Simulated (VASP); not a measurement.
Computed with PBE GGA with D3 dispersion (Becke-Johnson damping), VASP's PBE PAW potentials (set 64) (plane waves; VASP).

The input files of a VASP run:

File KPOINTS:
```
Automatic mesh
0
Gamma
9 9 9
0 0 0
```

INCAR:
```
ALGO  =  Normal
EDIFF  =  1E-7
ENCUT  =  520
GGA  =  PE
ISIF  =  2
ISMEAR  =  0
IVDW  =  12
LASPH  =  .True.
LCHARG  =  .False.
LMAXMIX  =  4
LREAL  =  .False.
LWAVE  =  .False.
NELM  =  100
PREC  =  Accurate
SIGMA  =  0.05
SYSTEM  =  YN
```

### POSCAR
```
YN
1
    0.0000000000     2.4092405029     2.4092405029
    2.4092405029     0.0000000000     2.4092405029
    2.4092405029     2.4092405029     0.0000000000
Y N
1 1
Direct
  0.0000000000   0.0000000000   0.0000000000
  0.5000000000   0.5000000000   0.5000000000
```

POTCAR, in this order: Y_sv N (PBE.64 set). Program: vasp_std.

The run wrote:

OUTCAR:
```
 ion  position               nearest neighbor table
   1  0.000  0.000  0.000-   2 2.41   2 2.41   2 2.41   2 2.41   2 2.41   2 2.41
   2  0.500  0.500  0.500-   1 2.41   1 2.41   1 2.41   1 2.41   1 2.41   1 2.41
  LATTYP: Found a face centered cubic cell.
 ALAT       =     4.8184810058
 Subroutine PRICEL returns:
 Original cell was already a primitive cell.
 Subroutine GETGRP returns: Found 48 space group operations
The static configuration has the point symmetry O_h .
The dynamic configuration has the point symmetry O_h .
 Subroutine INISYM returns: Found 48 space group operations
 Subroutine IBZKPT returns following result:
 Found     35 irreducible k-points:

 Following reciprocal coordinates:
            Coordinates               Weight
  0.000000  0.000000  0.000000      1.000000
  0.111111  0.000000  0.000000      8.000000
  0.222222  0.000000  0.000000      8.000000
  0.333333  0.000000  0.000000      8.000000
  0.444444  0.000000  0.000000      8.000000
  0.111111  0.111111  0.000000      6.000000
  0.222222  0.111111  0.000000     24.000000
  0.333333  0.111111  0.000000     24.000000
  0.444444  0.111111  0.000000     24.000000
...
```

**OSZICAR**
```
       N       E                     dE             d eps       ncg     rms          rms(c)
DAV:   1     0.570028620008E+02    0.57003E+02   -0.87075E+03   840   0.134E+03
DAV:   2    -0.185821698379E+02   -0.75585E+02   -0.69096E+02  1096   0.263E+02
DAV:   3    -0.217635736898E+02   -0.31814E+01   -0.31604E+01  1060   0.484E+01
DAV:   4    -0.218665614197E+02   -0.10299E+00   -0.10294E+00  1096   0.763E+00
DAV:   5    -0.218679134467E+02   -0.13520E-02   -0.13520E-02  1040   0.868E-01    0.343E+01
DAV:   6    -0.183396471143E+02    0.35283E+01   -0.17593E+01   984   0.314E+01    0.347E+01
DAV:   7    -0.181990641403E+02    0.14058E+00   -0.12656E+00  1028   0.862E+00    0.254E+01
DAV:   8    -0.181939765588E+02    0.50876E-02   -0.24318E-01  1048   0.471E+00    0.869E+00
DAV:   9    -0.181842307328E+02    0.97458E-02   -0.40524E-02  1036   0.170E+00    0.723E-01
DAV:  10    -0.181843427491E+02   -0.11202E-03   -0.68177E-04  1032   0.264E-01    0.619E-01
DAV:  11    -0.181845161681E+02   -0.17342E-03   -0.84382E-04   948   0.327E-01    0.948E-02
DAV:  12    -0.181845078365E+02    0.83316E-05   -0.94293E-05   992   0.887E-02    0.116E-01
DAV:  13    -0.181845069378E+02    0.89872E-06   -0.50691E-06  1084   0.211E-02    0.333E-02
DAV:  14    -0.181845066622E+02    0.27554E-06   -0.59933E-07  1068   0.758E-03    0.135E-02
DAV:  15    -0.181845063801E+02    0.28209E-06   -0.28497E-07   948   0.556E-03    0.110E-03
DAV:  16    -0.181845063449E+02    0.35196E-07   -0.52455E-09   480   0.793E-04
   1 F= -.18861605E+02 E0= -.18861596E+02  d E =-.181619E-04
```

OUTCAR:
```
------------------------ aborting loop because EDIFF is reached ----------------------------------------
 Edisp (eV)   -0.67710
  FORCE on cell =-STRESS in cart. coord.  units (eV):
  Direction    XX          YY          ZZ          XY          YZ          ZX
  --------------------------------------------------------------------------------------
  Total       0.94250     0.94250     0.94250    -0.00000    -0.00000    -0.00000
  in kB      53.99098    53.99098    53.99098    -0.00000    -0.00000    -0.00000
  external pressure =       53.99 kB  Pullay stress =        0.00 kB
  volume of cell :       27.97
      direct lattice vectors                 reciprocal lattice vectors
     0.000000000  2.409240503  2.409240503    -0.207534283  0.207534283  0.207534283
     2.409240503  0.000000000  2.409240503     0.207534283 -0.207534283  0.207534283
     2.409240503  2.409240503  0.000000000     0.207534283  0.207534283 -0.207534283
 POSITION                                       TOTAL-FORCE (eV/Angst)
 -----------------------------------------------------------------------------------
      0.00000      0.00000      0.00000        -0.000000     -0.000000     -0.000000
      2.40924      2.40924      2.40924         0.000000      0.000000      0.000000
 -----------------------------------------------------------------------------------
    total drift:                                0.000000      0.000000      0.000000
  FREE ENERGIE OF THE ION-ELECTRON SYSTEM (eV)
  ---------------------------------------------------
  free  energy   TOTEN  =       -18.8616049899 eV

  energy  without entropy=      -18.8615868280  energy(sigma->0) =      -18.86159591
```
(Selected blocks of OUTCAR.)

The compound is YN in the rock salt structure. This cell is one point of a volume scan, at 0.97 of the reference volume.
